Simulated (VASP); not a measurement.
These are PBE GGA, VASP's PBE PAW potentials (set 64) (plane waves; VASP 6.6.1) values and carry that method's errors.

A VASP calculation is set up with these files.

**POSCAR**
```
Al2Ga2N4
1
    3.1732276067    -5.4944963642     0.0000000000
    1.5858793533     2.7468244372     0.0000000000
    0.0000000000     0.0000000000     5.1307489246
Ga N Al
2 4 2
Direct
  0.3356274738   0.3356274738   0.5013082267
  0.1643715262   0.6643725262   0.0013082267
  0.3418778555   0.3418778555   0.8850581026
  0.1581211445   0.6581221445   0.3850581026
  0.8243128957   0.3243118957   0.8757525788
  0.6756871043   0.6756881043   0.3757525788
  0.8306188774   0.3306178774   0.5018810919
  0.6693811226   0.6693821226   0.0018810919
```

### KPOINTS
```
Automatic
0
G
 4 7 4
```

### INCAR
```
SYSTEM = Al2Ga2N4
PREC = Accurate
ENCUT = 500
EDIFF = 1E-6
NELM = 100
ALGO = Normal
LREAL = .FALSE.
LASPH = .TRUE.
ISMEAR = 0
SIGMA = 0.05
GGA = PE
LMAXMIX = 4
LWAVE = .FALSE.
LCHARG = .FALSE.
IBRION = 2
ISIF = 3
NSW = 60
EDIFFG = -0.02
```

POTCAR, in this order: Ga_d N Al (PBE.64 set). Program: vasp_std.

Output

OSZICAR:
```
       N       E                     dE             d eps       ncg     rms          rms(c)
DAV:   1     0.505260709395E+03    0.50526E+03   -0.24117E+04  2889   0.245E+03
DAV:   2     0.179933890581E+02   -0.48727E+03   -0.47034E+03  3307   0.603E+02
DAV:   3    -0.584099298472E+02   -0.76403E+02   -0.74538E+02  3239   0.180E+02
DAV:   4    -0.628049406392E+02   -0.43950E+01   -0.43801E+01  4160   0.478E+01
DAV:   5    -0.628775104516E+02   -0.72570E-01   -0.72501E-01  3407   0.569E+00    0.162E+01
DAV:   6    -0.538611667754E+02    0.90163E+01   -0.38481E+01  4498   0.645E+01    0.509E+00
DAV:   7    -0.540946421583E+02   -0.23348E+00   -0.35242E+00  3339   0.127E+01    0.392E+00
DAV:   8    -0.540910661219E+02    0.35760E-02   -0.56365E-01  4222   0.109E+01    0.998E-01
DAV:   9    -0.540590340501E+02    0.32032E-01   -0.17700E-01  4960   0.695E+00    0.435E-01
DAV:  10    -0.540597802464E+02   -0.74620E-03   -0.13598E-02  3301   0.866E-01    0.175E-01
DAV:  11    -0.540600582768E+02   -0.27803E-03   -0.20243E-03  4510   0.712E-01    0.420E-02
DAV:  12    -0.540601086596E+02   -0.50383E-04   -0.40834E-04  3555   0.187E-01    0.204E-02
DAV:  13    -0.540601197338E+02   -0.11074E-04   -0.33481E-05  3603   0.576E-02    0.799E-03
DAV:  14    -0.540601206281E+02   -0.89426E-06   -0.10194E-05  3801   0.296E-02    0.409E-03
DAV:  15    -0.540601206883E+02   -0.60166E-07   -0.13283E-06  2251   0.109E-02
   1 F= -.54060121E+02 E0= -.54060121E+02  d E =-.540601E+02
       N       E                     dE             d eps       ncg     rms          rms(c)
DAV:   1    -0.540607685993E+02   -0.64797E-03   -0.43606E-02  3349   0.221E+00    0.162E-01
DAV:   2    -0.540605269749E+02    0.24162E-03   -0.36778E-03  4190   0.891E-01    0.797E-02
DAV:   3    -0.540603775834E+02    0.14939E-03   -0.30633E-04  4349   0.264E-01    0.271E-02
DAV:   4    -0.540603615133E+02    0.16070E-04   -0.89660E-05  4111   0.775E-02    0.855E-03
DAV:   5    -0.540603604804E+02    0.10329E-05   -0.10743E-05  3409   0.255E-02    0.477E-03
DAV:   6    -0.540603604530E+02    0.27398E-07   -0.70507E-07  2046   0.812E-03
   2 F= -.54060360E+02 E0= -.54060360E+02  d E =-.239765E-03
       N       E                     dE             d eps       ncg     rms          rms(c)
DAV:   1    -0.540603610893E+02   -0.60895E-06   -0.14036E-05  3330   0.363E-02    0.300E-03
DAV:   2    -0.540603609908E+02    0.98522E-07   -0.78463E-07  1745   0.143E-02
   3 F= -.54060361E+02 E0= -.54060361E+02  d E =-.240303E-03
       N       E                     dE             d eps       ncg     rms          rms(c)
DAV:   1    -0.540604463241E+02   -0.85235E-04   -0.49855E-02  2839   0.170E+00    0.713E-02
DAV:   2    -0.540605313186E+02   -0.84994E-04   -0.19556E-03  3522   0.487E-01    0.331E-02
DAV:   3    -0.540605170446E+02    0.14274E-04   -0.15025E-04  4251   0.126E-01    0.146E-02
DAV:   4    -0.540605143946E+02    0.26500E-05   -0.27722E-05  4376   0.458E-02    0.338E-03
DAV:   5    -0.540605147414E+02   -0.34675E-06   -0.47589E-06  2823   0.171E-02
   4 F= -.54060515E+02 E0= -.54060515E+02  d E =-.153751E-03
```

### OUTCAR
```
------------------------ aborting loop because EDIFF is reached ----------------------------------------
  FORCE on cell =-STRESS in cart. coord.  units (eV):
  Direction    XX          YY          ZZ          XY          YZ          ZX
  --------------------------------------------------------------------------------------
  Total        0.0090169      0.0106388     -0.0166398      0.0014046      0.0000000      0.0000000
  in kB        0.1614339      0.1904724     -0.2979112      0.0251480      0.0000000      0.0000000
  external PRESSURE =       0.0179984 kB  Pullay stress =       0.0000000 kB
  volume of cell :       89.49
      direct lattice vectors                 reciprocal lattice vectors
     3.172515574 -5.493482819  0.000000000     0.157624823 -0.091004707  0.000000000
     1.585618484  2.746372598  0.000000000     0.315291981  0.182082798  0.000000000
     0.000000000  0.000000000  5.136138645     0.000000000  0.000000000  0.194698794
 POSITION                                       TOTAL-FORCE (eV/Angst)
 -----------------------------------------------------------------------------------
      1.59698     -0.92202      2.57787         0.008579     -0.004953      0.010725
      1.57489      0.92165      0.00980        -0.008579      0.004953      0.010725
      1.62598     -0.93876      4.54720        -0.005809      0.003354      0.003780
      1.54589      0.93840      1.97913         0.005809     -0.003354      0.003780
      3.12944     -3.63770      4.49532        -0.000630      0.000364     -0.006703
      3.21495     -1.85615      1.92725         0.000630     -0.000364     -0.006703
      3.16054     -3.65566      2.57590        -0.004093      0.002363     -0.007802
      3.18385     -1.83819      0.00783         0.004093     -0.002363     -0.007802
 -----------------------------------------------------------------------------------
    total drift:                               -0.000424      0.002777      0.000521
  FREE ENERGIE OF THE ION-ELECTRON SYSTEM (eV)
  ---------------------------------------------------
  free  energy   TOTEN  =       -54.0605147414 eV

  energy  without entropy=      -54.0605147414  energy(sigma->0) =      -54.06051474

 reached required accuracy - stopping structural energy minimisation
```
(Selected blocks of OUTCAR.)

CONTCAR:
```
Al2Ga2N4
   1.00000000000000
     3.1725155735146964   -5.4934828191239156    0.0000000000000000
     1.5856184839547121    2.7463725978867113    0.0000000000000000
     0.0000000000000000    0.0000000000000000    5.1361386453756035
  Ga              N               Al
     2     4     2
Direct
     0.3356315141443289    0.3356315141443277    0.5019086705478641
     0.1643674858556737    0.6643684858556722    0.0019086705478641
     0.3417267248420954    0.3417267248420955    0.8853342647330806
     0.1582722751579071    0.6582732751579046    0.3853342647330807
     0.8243252846628981    0.3243242846629005    0.8752328621515038
     0.6756747153371019    0.6756757153370995    0.3752328621515037
     0.8308624728033547    0.3308614728033620    0.5015242025675473
     0.6691375271966453    0.6691385271966380    0.0015242025675473
```

**OUTCAR**
```
 val. band max:        5.5028871737   @ k =   0.0000   0.0000   0.0000

 cond. band min:       8.2545388374   @ k =   0.0000   0.0000   0.0000


 Fermi energy:         5.7815719546

 k-point     1 :       0.0000    0.0000    0.0000
  band No.  band energies     occupation
      1      -9.9517      2.00000
      2      -9.0082      2.00000
      3      -8.7687      2.00000
      4      -8.2375      2.00000
      5      -7.6409      2.00000
      6      -7.6192      2.00000
      7      -7.5306      2.00000
      8      -7.4700      2.00000
      9      -7.4651      2.00000
     10      -7.4365      2.00000
     11      -7.3408      2.00000
     12      -6.8398      2.00000
     13      -6.6876      2.00000
     14      -6.0066      2.00000
     15      -1.0577      2.00000
     16      -0.2250      2.00000
     17       0.8043      2.00000
     18       1.7999      2.00000
     19       3.1246      2.00000
     20       3.5105      2.00000
     21       4.5346      2.00000
     22       4.5678      2.00000
     23       4.5972      2.00000
     24       5.3501      2.00000
     25       5.3941      2.00000
     26       5.5029      2.00000
     27       8.2545      0.00000
     28      10.3459      0.00000
     29      11.1420      0.00000
     30      11.2820      0.00000
     31      12.3672      0.00000

 k-point     2 :       0.2500   -0.0000    0.0000
  band No.  band energies     occupation
      1      -9.7922      2.00000
      2      -9.0735      2.00000
      3      -8.7972      2.00000
      4      -8.2406      2.00000
      5      -7.6409      2.00000
      6      -7.6195      2.00000
      7      -7.5305      2.00000
      8      -7.4772      2.00000
      9      -7.4626      2.00000
     10      -7.4369      2.00000
     11      -7.3409      2.00000
     12      -7.1818      2.00000
     13      -6.6122      2.00000
     14      -5.9607      2.00000
     15      -0.7931      2.00000
     16       0.2277      2.00000
     17       0.9713      2.00000
...
```
